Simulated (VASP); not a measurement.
# LuBi in VASP: further runs

The runs below take LuBi through relaxation of shape and atoms at fixed volume, single point, with PBEsol.

Program: VASP 6.6.1. These are calculated values, not measurements. Logs are shortened: lines on timing, memory, paths and dates and some standing lists are left out, and cuts for length are marked.

### 1 The cell of the first run

The structure is hexagonal, space group P-6m2 (No. 187). The conventional cell has a = 4.207 Å, b = 4.207 Å, c = 3.815 Å, α = 90.00°, β = 90.00°, γ = 120.00°. Lu (site symmetry -6m2) has 6 Bi at 3.09 Å and 8 Lu at 3.81 to 4.21 Å within 4.3 Å. Within 4.3 Å of Bi (site symmetry -6m2) lie 6 Lu at 3.09 Å and 8 Bi at 3.81 to 4.21 Å.

### 2 Relaxation of shape and atoms at fixed volume, PBEsol (29.24 Å³/atom)

INCAR reads:

```
SYSTEM = LuBi
PREC     = Accurate       ! precision mode
ENCUT    = 600            ! plane-wave cutoff, eV
EDIFF    = 1E-6           ! SCF threshold, eV
ISMEAR   = 0              ! smearing method
SIGMA    = 0.05           ! smearing width, eV
LREAL    = .False.        ! projectors in reciprocal space
LASPH    = .True.         ! aspherical terms in the spheres
NELM     = 100            ! most SCF steps
ALGO     = Normal         ! electronic algorithm
ISIF     = 4              ! what is computed and relaxed
LWAVE    = .False.        ! write WAVECAR
LCHARG   = .False.        ! write CHGCAR
GGA      = PS             ! functional
IBRION   = 2              ! ionic algorithm
NSW      = 60             ! ionic steps
EDIFFG   = -0.01          ! ionic threshold
```

KPOINTS reads:

```
regular mesh
0
Gamma
  10 10 8
  0 0 0
```

POSCAR reads:

```
LuBi
1.0
    4.2072860349      0.0000000000      0.0000000000
   -2.1036430174      3.6436165872      0.0000000000
    0.0000000000      0.0000000000      3.8146817427
Lu Bi
1 1
Direct
    0.0000000000      0.0000000000      0.0000000000
    0.6666666667      0.3333333333      0.5000000000
```

Potentials or basis: VASP PAW PBE potentials, release 64 (Lu, Bi_d).

The run is started by

```console
$ cat potpaw_PBE.64/Lu/POTCAR potpaw_PBE.64/Bi_d/POTCAR > POTCAR
$ mpirun -np 1 vasp_std > vasp.out
```

OUTCAR:

```text
SYSTEM = LuBi
   PREC = Accurate
   ENCUT = 600
   EDIFF = 1E-6
   ISMEAR = 0
   LREAL = .False.
   LASPH = .True.
   NELM = 100
   ISIF = 4
   GGA = PS
   IBRION = 2
   NSW = 60
   EDIFFG = -0.01

 ion  position               nearest neighbor table
   1  0.000  0.000  0.000-   2 3.09   2 3.09   2 3.09   2 3.09   2 3.09   2 3.09
   2  0.667  0.333  0.500-   1 3.09   1 3.09   1 3.09   1 3.09   1 3.09   1 3.09

  LATTYP: Found a hexagonal cell.
 ALAT       =     4.2072860349
 C/A-ratio  =     0.9066846682

  Lattice vectors:

 A1 = (   4.2072860349,   0.0000000000,   0.0000000000)
 A2 = (  -2.1036430174,   3.6436165872,   0.0000000000)
 A3 = (   0.0000000000,   0.0000000000,   3.8146817427)

Analysis of symmetry for initial positions (statically):
=====================================================================
 Subroutine PRICEL returns:
 Original cell was already a primitive cell.

 Routine SETGRP: Setting up the symmetry group for a
 hexagonal supercell.

 Subroutine GETGRP returns: Found 12 space group operations
 (whereof 12 operations were pure point group operations)
 out of a pool of 24 trial point group operations.

The static configuration has the point symmetry D_3h.

Analysis of symmetry for dynamics (positions and initial velocities):
=====================================================================
 Subroutine PRICEL returns:
 Original cell was already a primitive cell.

 Routine SETGRP: Setting up the symmetry group for a
 hexagonal supercell.

 Subroutine GETGRP returns: Found 12 space group operations
 (whereof 12 operations were pure point group operations)
 out of a pool of 24 trial point group operations.

The dynamic configuration has the point symmetry D_3h.

 Subroutine INISYM returns: Found 12 space group operations
 (whereof 12 operations are pure point group operations),
 and found     1 'primitive' translations

----------------------------------------------------------------------------------------

                                     Primitive cell

  volume of cell :      58.4781

  direct lattice vectors                    reciprocal lattice vectors
     4.207286035  0.000000000  0.000000000     0.237682913  0.137226294  0.000000000
    -2.103643017  3.643616587  0.000000000     0.000000000  0.274452587  0.000000000
     0.000000000  0.000000000  3.814681743     0.000000000  0.000000000  0.262145067

  length of vectors
     4.207286035  4.207286035  3.814681743     0.274452587  0.274452587  0.262145067

  position of ions in fractional coordinates (direct lattice)
     0.000000000  0.000000000  0.000000000
     0.666666667  0.333333333  0.500000000

  ion indices of the primitive-cell ions
   primitive index   ion index
                 1           1
                 2           2

----------------------------------------------------------------------------------------

 KPOINTS: regular mesh

Automatic generation of k-mesh.
 Grid dimensions read from file:
 generate k-points for:   10   10    8

 Generating k-lattice:

  Cartesian coordinates                     Fractional coordinates (reciprocal lattice)
     0.023768291  0.013722629  0.000000000     0.100000000  0.000000000  0.000000000
     0.000000000  0.027445259  0.000000000     0.000000000  0.100000000  0.000000000
     0.000000000  0.000000000  0.032768133     0.000000000  0.000000000  0.125000000

  Length of vectors
     0.027445259  0.027445259  0.032768133

  Shift w.r.t. Gamma in fractional coordinates (k-lattice)
     0.000000000  0.000000000  0.000000000

 Subroutine IBZKPT returns following result:
 ===========================================

 Found     70 irreducible k-points:

 Following reciprocal coordinates:
            Coordinates               Weight
  0.000000  0.000000  0.000000      1.000000
  0.100000  0.000000  0.000000      6.000000
  0.200000  0.000000  0.000000      6.000000
  0.300000 -0.000000  0.000000      6.000000
  0.400000  0.000000  0.000000      6.000000
  0.500000  0.000000  0.000000      3.000000
[... 16 lines left out ...]
  0.300000  0.100000  0.125000     24.000000
  0.400000  0.100000  0.125000     24.000000
 [... further k-points ...]
   k-points           NKPTS =     70   k-points in BZ     NKDIM =     70   number of bands    NBANDS=     24
   number of dos      NEDOS =    301   number of ions     NIONS =      2
   total plane-waves  NPLWV =  38880
   dimension x,y,z NGX =    36 NGY =   36 NGZ =   30
   dimension x,y,z NGXF=    72 NGYF=   72 NGZF=   60
   ions per type =               1   1
   NGX,Y,Z   is equivalent  to a cutoff of  14.22, 14.22, 13.07 a.u.
   NGXF,Y,Z  is equivalent  to a cutoff of  28.45, 28.45, 26.15 a.u.
 SYSTEM =  LuBi
   PREC   = accura    normal or accurate (medium, high low for compatibility)
   ISTART =      0    job   : 0-new  1-cont  2-samecut
   ICHARG =      2    charge: 1-file 2-atom 10-const
   ISPIN  =      1    spin polarized calculation?
   LNONCOLLINEAR =      F non collinear calculations
   LSORBIT =      F    spin-orbit coupling
   LASPH  =      T    aspherical Exc in radial PAW
   ENCUT  =  600.0 eV  44.10 Ry    6.64 a.u.   8.40  8.40  7.62*2*pi/ulx,y,z
   NELM   =    100;   NELMIN=  2; NELMDL= -5     # of ELM steps
   EDIFF  = 0.1E-05   stopping-criterion for ELM
   LREAL  =      F    real-space projection
   EDIFFG = -.1E-01   stopping-criterion for IOM
   NSW    =     60    number of steps for IOM
   IBRION =      2    ionic relax: 0-MD 1-quasi-New 2-CG
   NFREE  =      1    steps in history (QN), initial steepest desc. (CG)
   ISIF   =      4    stress and relaxation
   ISYM   =      2    0-nonsym 1-usesym 2-fastsym
   POTIM  = 0.5000    time-step for ionic-motion
   TEBEG  =    0.0;   TEEND  =   0.0 temperature during run
   PSTRESS=    0.0 pullay stress
   NELECT =      40.0000    total number of electrons
   NUPDOWN=      -1.0000    fix difference up-down
   EMIN   =  10.00;   EMAX   =-10.00  energy-range for DOS
   EFERMI =   0.00;   METHOD = LEGACY
   ISMEAR =     0;   SIGMA  =   0.05  broadening in eV -4-tet -1-fermi 0-gaus
   EFERMI_NEDOS =   21; number of points for ismear=-14 and -15
   IALGO  =     38    algorithm
   IMIX   =      4    mixing-type and parameters
     AMIX     =   0.40;   BMIX     =  1.00
     AMIX_MAG =   1.60;   BMIX_MAG =  1.00
  volume/ion in A,a.u.               =      29.24       197.31
  Fermi-wavevector in a.u.,A,eV,Ry     =   1.442438  2.725813 28.308654  2.080627
  Thomas-Fermi vector in A             =   2.560958
   LORBIT       =      0    0 simple, 1 ext, 2 COOP (PROOUT), +10 PAW based schemes
   GGA     = PS    functional components
   LHFCALC =     F    Hartree Fock is set to
   AEXX    =    0.0000 exact exchange contribution
   IVDW    =     0    specifies the selected vdW correction
   LEPSILON=     F    determine dielectric tensor
   LRPA    =     F    only Hartree local field effects (RPA)
 conjugate gradient relaxation of ions
 non-spin polarized calculation
 Gauss-broadening in eV      SIGMA  =   0.05
  energy-cutoff  :      600.00
  volume of cell :       58.48
 maximum number of plane-waves:      2001
 NGX is ok and might be reduce to    36
   NGX = 17   NGY = 17   NGZ = 15

--------------------------------------- Ionic step        1  -------------------------------------------

 number of electron      40.0000012 magnetization

 Free energy of the ion-electron system (eV)
  ---------------------------------------------------
  ext. energy  EPLUGINS =         0.00000000
  ---------------------------------------------------
  free energy    TOTEN  =       -10.30933161 eV

  energy without entropy =      -10.30864217  energy(sigma->0) =      -10.30898689

------------------------ aborting loop because EDIFF is reached ----------------------------------------

  FORCE on cell =-STRESS in cart. coord.  units (eV):
  Direction    XX          YY          ZZ          XY          YZ          ZX
  --------------------------------------------------------------------------------------
  -------------------------------------------------------------------------------------
  Total        0.4834401      0.4834401      0.6181423      0.0000000      0.0000000      0.0000000
  in kB       13.2452521     13.2452521     16.9358122      0.0000000      0.0000000      0.0000000
  external PRESSURE =      14.4754388 kB  Pullay stress =       0.0000000 kB

 VOLUME and BASIS-vectors are now :
 -----------------------------------------------------------------------------
  energy-cutoff  :      600.00
  volume of cell :       58.48
      direct lattice vectors                 reciprocal lattice vectors
     4.207286035  0.000000000  0.000000000     0.237682913  0.137226294  0.000000000
    -2.103643017  3.643616587  0.000000000     0.000000000  0.274452587  0.000000000
     0.000000000  0.000000000  3.814681743     0.000000000  0.000000000  0.262145067
[... 37 lines left out ...]
 POSITION                                       TOTAL-FORCE (eV/Angst)
 -----------------------------------------------------------------------------------
      4.20273      0.00000      0.00000        -0.000000      0.000000     -0.000000
      2.10137      1.21322      1.91147         0.000000     -0.000000      0.000000
 -----------------------------------------------------------------------------------
    total drift:                               -0.000000      0.000000     -0.000000

  FREE ENERGIE OF THE ION-ELECTRON SYSTEM (eV)
  ---------------------------------------------------
  free  energy   TOTEN  =       -10.3095360923 eV

  energy  without entropy=      -10.3087995649  energy(sigma->0) =      -10.30916783

--------------------------------------- Ionic step        3  -------------------------------------------

 number of electron      40.0000012 magnetization

 Free energy of the ion-electron system (eV)
  ---------------------------------------------------
  ext. energy  EPLUGINS =         0.00000000
  ---------------------------------------------------
  free energy    TOTEN  =       -10.30957569 eV

  energy without entropy =      -10.30879602  energy(sigma->0) =      -10.30918585

 E-fermi :   5.1995     XC(G=0): -10.5764

 val. band max:        5.1859197393   @ k =   0.3000  -0.0000   0.0000
 cond. band min:       5.2356266473   @ k =   0.5000   0.0000   0.5000
 fundamental gap:      0.0497069080
 Fermi energy:         5.1994680249

 k-point     1 :       0.0000    0.0000    0.0000
  band No.  band energies     occupation
      1     -51.5149      2.00000
      2     -22.2264      2.00000
      3     -22.2264      2.00000
      4     -22.0528      2.00000
      5     -16.8146      2.00000
      6     -16.7916      2.00000
[... 16 lines left out ...]
     23       8.4217      0.00000
     24       8.4217      0.00000
[... 598 lines left out ...]
      2     -22.2777      2.00000
      3     -22.2395      2.00000
      4     -22.0701      2.00000
      5     -16.7955      2.00000
      6     -16.7904      2.00000
[... 16 lines left out ...]
     23       8.3103      0.00000
     24       8.9797      0.00000

 [... further k-points ...]

------------------------ aborting loop because EDIFF is reached ----------------------------------------

  FORCE on cell =-STRESS in cart. coord.  units (eV):
  Direction    XX          YY          ZZ          XY          YZ          ZX
  --------------------------------------------------------------------------------------
  -------------------------------------------------------------------------------------
  Total        0.5116641      0.5116641      0.5153801      0.0000000      0.0000000      0.0000000
  in kB       14.0185304     14.0185304     14.1203429      0.0000000      0.0000000      0.0000000
  external PRESSURE =      14.0524679 kB  Pullay stress =       0.0000000 kB

 VOLUME and BASIS-vectors are now :
 -----------------------------------------------------------------------------
  energy-cutoff  :      600.00
  volume of cell :       58.48
      direct lattice vectors                 reciprocal lattice vectors
     4.199821684  0.000000000  0.000000000     0.238105347  0.137470186  0.000000000
    -2.099910842  3.637152270  0.000000000    -0.000000000  0.274940373  0.000000000
     0.000000000  0.000000000  3.828253474     0.000000000 -0.000000000  0.261215723

 POSITION                                       TOTAL-FORCE (eV/Angst)
 -----------------------------------------------------------------------------------
     -0.00000      0.00000      3.82825        -0.000000     -0.000000      0.000000
      2.09991      1.21238      1.91413         0.000000      0.000000     -0.000000
 -----------------------------------------------------------------------------------
    total drift:                               -0.000000      0.000000      0.000000

  FREE ENERGIE OF THE ION-ELECTRON SYSTEM (eV)
  ---------------------------------------------------
  free  energy   TOTEN  =       -10.3095756865 eV

  energy  without entropy=      -10.3087960227  energy(sigma->0) =      -10.30918585

 reached required accuracy - stopping structural energy minimisation
```

It took 4.4 min on 1 thread of Intel Xeon Platinum 8259CL at 2.50GHz (Skylake/Cascade Lake), shared host; peak memory 0.29 GiB.

What came out:

| Item | Value |
| --- | --- |
| Free energy | -10.3096 eV |
| Energy gained by relaxing | 0.1 meV/atom |
| Ionic steps | 3 |
| Pressure after relaxing | 1.4 GPa |
| Band gap on the k mesh | zero (bands 20 and 21 overlap by 0.27 eV) |

Step by step:
```csv
step,energy change (eV),largest force (eV/Å),pressure (GPa),volume (Å³)
1,0.0000,0.0000,1.45,58.48
2,-0.0002,0.0000,1.43,58.48
3,-0.0002,0.0000,1.41,58.48
```

Final structure:
```cif
data_structure
_symmetry_space_group_name_H-M 'P 1'
_symmetry_Int_Tables_number 1
_cell_length_a 4.1998
_cell_length_b 4.1998
_cell_length_c 3.8283
_cell_angle_alpha 90.000
_cell_angle_beta 90.000
_cell_angle_gamma 120.000
_cell_volume 58.48
loop_
_atom_site_label
_atom_site_type_symbol
_atom_site_fract_x
_atom_site_fract_y
_atom_site_fract_z
_atom_site_occupancy
Lu1 Lu 0.00000 0.00000 0.00000 1
Bi1 Bi 0.66667 0.33333 0.50000 1
```

Caveat: the PAW data sets were made with another functional, which shifts forces and pressure a little; spin-orbit coupling is left out, which moves the levels of the heavy elements.

### 3 Single point, PBEsol (atom 1 (Lu) moved 0.02 Å along x)

INCAR reads:

```
SYSTEM = LuBi
PREC = Accurate ; ENCUT = 520
EDIFF = 1E-7 ; ISMEAR = 0
SIGMA = 0.05 ; LREAL = .FALSE.
LASPH = .TRUE. ; NELM = 100
ALGO = Normal ; ISIF = 2
LWAVE = .FALSE. ; LCHARG = .FALSE.
GGA = PS ; NBANDS = 27
```

KPOINTS reads:

```
regular mesh
0
G
  10 10 8
  0 0 0
```

POSCAR reads:

```
LuBi
1.0
    4.2357145056      0.0000000000      0.0000000000
   -2.1178572528      3.6682363650      0.0000000000
    0.0000000000      0.0000000000      3.8404574012
Lu Bi
1 1
Direct
    0.0047217535      0.0000000000      0.0000000000
    0.6666666667      0.3333333333      0.5000000000
```

Potentials or basis: VASP PAW PBE potentials, release 64 (Lu, Bi_d).

The run is started by

```console
$ cat potpaw_PBE.64/Lu/POTCAR potpaw_PBE.64/Bi_d/POTCAR > POTCAR
$ mpirun -np 1 vasp_std > vasp.out
```

Wall time 7.1 min (1 thread of Intel Xeon Platinum 8259CL at 2.50GHz (Skylake/Cascade Lake), shared host); peak memory 0.53 GiB.

It converged, with:

```
Free energy            : -10.3138 eV
Pressure               : 0.2 GPa
Largest force          : 0.080 eV/Å
Band gap on the k mesh : zero (bands 20 and 21 overlap by 0.30 eV)
```

Forces on the atoms (eV/Å):
```
Lu  -0.080 -0.002  0.000
Bi   0.080  0.002  0.000
```

Stress tensor (GPa, compression positive):
```
0.14 0.24 0.00
0.24 0.13 0.00
0.00 0.00 0.25
```

Levels at points of the mesh, in eV from the Fermi level:
| k point | band 16 | band 17 | band 18 | band 19 | band 20 | band 21 | band 22 | band 23 | band 24 | band 25 |
| --- | --- | --- | --- | --- | --- | --- | --- | --- | --- | --- |
| (0.00, 0.00, 0.00) | -5.45 | -5.44 | -1.06 | -1.04 | -0.22 | 0.78 | 1.42 | 3.15 | 3.16 | 4.30 |
| (0.50, 0.00, 0.00) | -5.45 | -5.42 | -4.71 | -0.64 | -0.31 | -0.21 | 3.00 | 3.00 | 3.38 | 4.32 |
| (0.00, 0.50, 0.00) | -5.45 | -5.42 | -4.70 | -0.65 | -0.28 | -0.21 | 2.99 | 3.01 | 3.39 | 4.32 |
| (0.50, 0.50, 0.00) | -5.45 | -5.43 | -4.69 | -0.65 | -0.26 | -0.21 | 2.98 | 3.02 | 3.39 | 4.31 |
| (0.00, 0.00, 0.50) | -5.43 | -5.43 | -5.24 | -0.14 | -0.04 | 1.50 | 1.51 | 3.66 | 3.81 | 4.28 |
| (0.50, 0.00, 0.50) | -5.44 | -5.43 | -3.63 | -2.89 | -1.53 | 0.01 | 2.96 | 3.33 | 3.50 | 4.71 |
| (0.00, 0.50, 0.50) | -5.44 | -5.43 | -3.64 | -2.90 | -1.54 | 0.02 | 2.97 | 3.34 | 3.50 | 4.71 |
| (0.50, 0.50, 0.50) | -5.44 | -5.43 | -3.66 | -2.91 | -1.56 | 0.04 | 2.98 | 3.34 | 3.50 | 4.70 |

Caveat: the cell differs from its parent crystal (atom 1 (Lu) moved 0.02 Å along x); the PAW data sets were made with another functional, which shifts forces and pressure a little; spin-orbit coupling is left out, which moves the levels of the heavy elements.

(Continued in part 2 of 2.)

The gap in the log of VASP goes by the Fermi energy; the results here count the filled bands.